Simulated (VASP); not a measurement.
# AsH₃: training a force field on the fly

AsH₃, molecule in box, 4 atoms in the cell. PBE, machine-learned force field trained on the fly; PAW potentials As, H (PBE set).

## Input

INCAR.step1:
```
PREC     = Normal         # precision mode
ENCUT    = 250            # plane-wave cutoff, eV
EDIFF    = 1E-5           # SCF threshold, eV
LREAL    = F              # projectors in reciprocal space
ALGO     = Fast           # electronic algorithm
NELMIN   = 4            
NELM     = 100            # most SCF steps
ISYM     = 0            
ISMEAR   = 0              # smearing method
SIGMA    = 0.05           # smearing width, eV
LWAVE    = F              # write WAVECAR
LCHARG   = F              # write CHGCAR
IBRION   = 0              # ionic algorithm
ISIF     = 2              # what is computed and relaxed
TEBEG    = 300          
POTIM    = 0.7            # step
RANDOM_SEED= 706500 0 0   
MDALGO   = 1            
ANDERSEN_PROB= 0.1          
NSW      = 160            # ionic steps
ML_LMLFF = T            
ML_MODE  = train        
ML_CTIFOR= 1E-6         
ML_WTSIF = 1E-10        
ML_NMDINT= 1            
ML_ICRITERIA= 0             
```

INCAR.step2, as INCAR.step1 but for:
```
- TEBEG = 300
- RANDOM_SEED = 706500 0 0
- MDALGO = 1
- ANDERSEN_PROB = 0.1
- NSW = 160
- ML_CTIFOR = 1E-6
- ML_NMDINT = 1
- ML_ICRITERIA = 0
+ TEBEG = 180
+ RANDOM_SEED = 134959 0 0
+ MDALGO = 3
+ LANGEVIN_GAMMA = 10 10
+ NSW = 2000
+ TEEND = 375
+ ML_CTIFOR = 0.02
+ ML_NMDINT = 2
```

INCAR.step3:
```
PREC     = Normal         # precision mode
ENCUT    = 250            # plane-wave cutoff, eV
EDIFF    = 1E-5           # SCF threshold, eV
LREAL    = F              # projectors in reciprocal space
ALGO     = Fast           # electronic algorithm
NELMIN   = 4            
NELM     = 100            # most SCF steps
ISYM     = 0            
ISMEAR   = 0              # smearing method
SIGMA    = 0.05           # smearing width, eV
LWAVE    = F              # write WAVECAR
LCHARG   = F              # write CHGCAR
ML_LMLFF = T            
ML_MODE  = refit         
```

INCAR.step4:
```
PREC     = Normal         # precision mode
ENCUT    = 250            # plane-wave cutoff, eV
ISYM     = 0            
ISMEAR   = 0              # smearing method
SIGMA    = 0.05           # smearing width, eV
LWAVE    = F              # write WAVECAR
LCHARG   = F              # write CHGCAR
ML_LMLFF = T            
ML_MODE  = run          
NWRITE   = 2            
IBRION   = -1             # ionic algorithm
NSW      = 0              # ionic steps
```

INCAR.step5:
```
PREC     = Normal         # precision mode
ENCUT    = 250            # plane-wave cutoff, eV
EDIFF    = 1E-5           # SCF threshold, eV
LREAL    = F              # projectors in reciprocal space
ALGO     = Fast           # electronic algorithm
NELMIN   = 4            
NELM     = 100            # most SCF steps
ISYM     = 0            
ISMEAR   = 0              # smearing method
SIGMA    = 0.05           # smearing width, eV
LWAVE    = F              # write WAVECAR
LCHARG   = F              # write CHGCAR
```

INCAR.step6:
```
PREC     = Normal         # precision mode
ENCUT    = 250            # plane-wave cutoff, eV
ISYM     = 0            
ISMEAR   = 0              # smearing method
SIGMA    = 0.05           # smearing width, eV
LWAVE    = F              # write WAVECAR
LCHARG   = F              # write CHGCAR
ML_LMLFF = T            
ML_MODE  = run          
NWRITE   = 0            
IBRION   = 2              # ionic algorithm
NSW      = 300            # ionic steps
EDIFFG   = -2E-4          # ionic threshold
ISIF     = 2              # what is computed and relaxed
```

KPOINTS:
```
k-points
0
Gamma
  1 1 1
```

POSCAR.step1:
```
AsH3
1.0
    8.5000000000      0.0000000000      0.0000000000
    0.0000000000      7.5000000000      0.0000000000
    0.0000000000      0.0000000000      8.0000000000
As H
1 3
Direct
    0.4825000000      0.5700266700      0.4389437400
    0.5490529500      0.5890533300      0.6146187500
    0.3822411800      0.4109466700      0.4898312400
    0.6177588200      0.4500133300      0.3853812500
```

Commands (each step's output is kept before the next begins):
```
cat potpaw_PBE.64/As/POTCAR potpaw_PBE.64/H/POTCAR > POTCAR
cp INCAR.step1 INCAR
cp POSCAR.step1 POSCAR
mpirun -np 4 vasp_gam > vasp.out
cp ML_ABN ../ML_AB
cp CONTCAR POSCAR
cp ../ML_AB ML_AB
cp INCAR.step2 INCAR
mpirun -np 4 vasp_gam > vasp.out
cp ML_ABN ../ML_AB
cp CONTCAR POSCAR
cp ../ML_AB ML_AB
cp INCAR.step3 INCAR
mpirun -np 4 vasp_gam > vasp.out
cp ML_FFN ../ML_FF
cp ../ML_FF ML_FF
rm ML_AB
cp INCAR.step4 INCAR
mpirun -np 4 vasp_gam > vasp.out
cp INCAR.step5 INCAR
mpirun -np 4 vasp_gam > vasp.out
cp INCAR.step6 INCAR
mpirun -np 4 vasp_gam > vasp.out
cp CONTCAR ../POSCAR.min
cp CONTCAR POSCAR
cp INCAR.step5 INCAR
mpirun -np 4 vasp_gam > vasp.out
cp INCAR.step4 INCAR
mpirun -np 4 vasp_gam > vasp.out
```

## Result

- Force error of the fit (eV/Å): 0.024
- Energy error of the fit (eV/atom): 0.0010

The training runs are MD at 180 to 375 K, 1.5 ps in all.

Between the relaxed minimum and a frame of the training run, the force field gives 0.079 eV and DFT 0.034 eV.

So the force field is off by 0.05 eV there.

ML_LOGFILE.step1:
```
# STATUS This line describes the overall status of each step.
# STATUS
# STATUS nstep ..... MD time step or input structure counter
# STATUS state ..... One-word description of step action
# STATUS             - "accurate"  (1) : Errors are low, force field is used
# STATUS             - "threshold" (2) : Errors exceeded threshold, structure is sampled from ab initio
# STATUS             - "learning"  (3) : Stored configurations are used for training force field
# STATUS             - "critical"  (4) : Errors are high, ab initio sampling and learning is enforced
# STATUS             - "predict"   (5) : Force field is used in prediction mode only, no error checking
# STATUS             - "predfast"  (6) : Prediction mode only, no error checking, no error estimates
# STATUS             - "interval"  (7) : Errors exceeded threshold, but too close to last sampling (ML_NMDINT)
# STATUS is ........ Integer representation of above one-word description (integer in parenthesis)
# STATUS doabin .... Perform ab initio calculation (T/F)
# STATUS iff ....... Force field available (T/F, False after startup hints to possible convergence problems)
[... 34 lines left out ...]
BEEF                  157   5.82799459E-06   1.31786411E-03   7.08638898E-04   1.00000000E-06   4.73224336E-02   2.41485283E-02
BEEF                  158   5.70164878E-06   1.31031936E-03   7.03950925E-04   1.00000000E-06   4.62605263E-02   2.37928306E-02
BEEF                  159   5.48652938E-06   1.24813582E-03   6.80293490E-04   1.00000000E-06   4.59679242E-02   2.37148089E-02
BEEF                  160   4.95933312E-06   1.04296969E-03   5.65650719E-04   1.00000000E-06   4.54946256E-02   2.34814085E-02
ERR                   157   5.74906511E-05   4.37924182E-03   1.61987279E+00
ERR                   158   5.81054564E-05   4.38090727E-03   1.62118071E+00
ERR                   159   5.78206815E-05   4.39390684E-03   1.61999558E+00
ERR                   160   5.75184598E-05   4.39201923E-03   1.62437781E+00
```

ML_LOGFILE.step2:
```
# STATUS This line describes the overall status of each step.
# STATUS
# STATUS nstep ..... MD time step or input structure counter
# STATUS state ..... One-word description of step action
# STATUS             - "accurate"  (1) : Errors are low, force field is used
# STATUS             - "threshold" (2) : Errors exceeded threshold, structure is sampled from ab initio
# STATUS             - "learning"  (3) : Stored configurations are used for training force field
# STATUS             - "critical"  (4) : Errors are high, ab initio sampling and learning is enforced
# STATUS             - "predict"   (5) : Force field is used in prediction mode only, no error checking
# STATUS             - "predfast"  (6) : Prediction mode only, no error checking, no error estimates
# STATUS             - "interval"  (7) : Errors exceeded threshold, but too close to last sampling (ML_NMDINT)
# STATUS is ........ Integer representation of above one-word description (integer in parenthesis)
# STATUS doabin .... Perform ab initio calculation (T/F)
# STATUS iff ....... Force field available (T/F, False after startup hints to possible convergence problems)
[... 28 lines left out ...]
STATUS               1999  accurate  1      F      T      1999      1999
STATUS               2000  accurate  1      F      T      2000      2000
SPRSC                   0       160       160 As        26        26 H         74        73
BEEF                 1997   1.24860525E-05   2.13869174E-03   1.18467984E-03   2.00000000E-02   4.92445658E-02   2.62332815E-02
BEEF                 1998   1.22314797E-05   1.61545703E-03   8.52319149E-04   2.00000000E-02   4.85658005E-02   2.54775921E-02
BEEF                 1999   1.21345891E-05   1.37388783E-03   6.89362727E-04   2.00000000E-02   4.79044100E-02   2.49137644E-02
BEEF                 2000   1.18553151E-05   1.26760084E-03   6.32247825E-04   2.00000000E-02   4.73965615E-02   2.45176795E-02
ERR                     0   5.74320829E-05   4.39498511E-03   1.62503530E+00
```

ML_LOGFILE.step3:
```
# STATUS This line describes the overall status of each step.
# STATUS
# STATUS nstep ..... MD time step or input structure counter
# STATUS state ..... One-word description of step action
# STATUS             - "accurate"  (1) : Errors are low, force field is used
# STATUS             - "threshold" (2) : Errors exceeded threshold, structure is sampled from ab initio
# STATUS             - "learning"  (3) : Stored configurations are used for training force field
# STATUS             - "critical"  (4) : Errors are high, ab initio sampling and learning is enforced
# STATUS             - "predict"   (5) : Force field is used in prediction mode only, no error checking
# STATUS             - "predfast"  (6) : Prediction mode only, no error checking, no error estimates
# STATUS             - "interval"  (7) : Errors exceeded threshold, but too close to last sampling (ML_NMDINT)
# STATUS is ........ Integer representation of above one-word description (integer in parenthesis)
# STATUS doabin .... Perform ab initio calculation (T/F)
# STATUS iff ....... Force field available (T/F, False after startup hints to possible convergence problems)
[... 19 lines left out ...]
# BEEF bee_max_stress ... Bayesian error estimate of stresses (max) (kB)
# BEEF bee_ave_stress ... Bayesian error estimate of stresses (average) (kB)
# BEEF              nstep       bee_energy    bee_max_force    bee_ave_force        threshold   bee_max_stress   bee_ave_stress
# BEEF                  2                3                4                5                6                7                8
# SPRSC This line shows the results of sparsification regarding the number
# SPRSC of reference structures and local reference configurations.
# SPRSC
STATUS                  0  learning  3      T      F         0         0
STATUS                  1  accurate  1      F      T         1         1
SPRSC                   0       160       160 As        26        26 H         73        73
ERR                     0   1.04580867E-03   2.40212021E-02   2.02974595E-01
```

Limits: the nuclei move classically; the refit leaves out ML_WTSIF, which the training sets, so it also fits the stress of the vacuum and its force errors grow; set it there too.

VASP 6.6.1 took 97 s on 4 cores (Intel Xeon Platinum 8259CL @ 2.50GHz (Skylake/Cascade Lake)), a shared host.
